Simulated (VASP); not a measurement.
VASP runs on Rb$_{3}$Bi (space group Fm-3m) share one base input (LDA (Ceperley-Alder, Perdew-Zunger), plane waves, VASP's LDA PAW potentials (set 64)) and change the settings named in each case.

### KPOINTS
```
K-points
0
G
9 9 9
0 0 0
```

File POSCAR:
```
Rb3Bi
1
    0.0000000000     4.4213490000     4.4213490000
    4.4213490000     0.0000000000     4.4213490000
    4.4213490000     4.4213490000     0.0000000000
Rb Bi
3 1
Direct
  0.7500000000   0.7500000000   0.7500000000
  0.2500000000   0.2500000000   0.2500000000
  0.5000000000   0.5000000000   0.5000000000
  0.0000000000   0.0000000000   0.0000000000
```

**INCAR**
```
SYSTEM = Rb3Bi
PREC = Accurate
ENCUT = 300
EDIFF = 1E-6
NELM = 100
ALGO = Normal
LREAL = .FALSE.
LASPH = .TRUE.
ISMEAR = -1
SIGMA = 0.1
LMAXMIX = 4
LWAVE = .FALSE.
LCHARG = .FALSE.
ISIF = 2
```

POTCAR, in this order: Rb_sv Bi_d (LDA.64 set). Program: vasp_std.

```csv
change,E(σ→0) (eV/atom),pressure (GPa),−TS (eV)
base run,-2.3275,-0.78,-0.0063
"GGA = PS, POTCAR Rb_sv Bi_d (PBE.64 set)",-2.1718,(withheld),(withheld)
"GGA_COMPAT = .FALSE., LNONCOLLINEAR = .TRUE., LSORBIT = .TRUE., MAGMOM = 0.0 0.0 0.0 0.0 0.0 0.0 0.0 0.0 0.0 0.0 0.0 0.0, program vasp_ncl",-2.5485,(withheld),(withheld)
KPOINTS 4×4×4 Γ-centred mesh,-2.3261,-0.75,-0.0164
```

Some entries are withheld; supply them.

- GGA = PS, POTCAR Rb_sv Bi_d (PBE.64 set), pressure (GPa): 0.14
- GGA = PS, POTCAR Rb_sv Bi_d (PBE.64 set), −TS (eV): -0.0052
- GGA_COMPAT = .FALSE., LNONCOLLINEAR = .TRUE., LSORBIT = .TRUE., MAGMOM = 0.0 0.0 0.0 0.0 0.0 0.0 0.0 0.0 0.0 0.0 0.0 0.0, program vasp_ncl, pressure (GPa): -0.62
- GGA_COMPAT = .FALSE., LNONCOLLINEAR = .TRUE., LSORBIT = .TRUE., MAGMOM = 0.0 0.0 0.0 0.0 0.0 0.0 0.0 0.0 0.0 0.0 0.0 0.0, program vasp_ncl, −TS (eV): -0.0098

Energies of different potentials or functionals have different zeros.  Unless said otherwise, spin-orbit coupling is left out, though it shifts the bands of the heavy elements here. At 300 eV the pressure can carry a Pulay error.

Left out are runs that ran out of time, are held back, or changed the cell or the kind of run, fixed moments of cells without a moment, rows past the twelfth, gaps on odd meshes, pressures of charged cells and columns that move by less than the noise.

The structure comes from a computed database's Rb3Bi entry; how it stands against other phases isn't given here. The cell was not relaxed at this level, its lattice was scaled by up to 2.5 %.
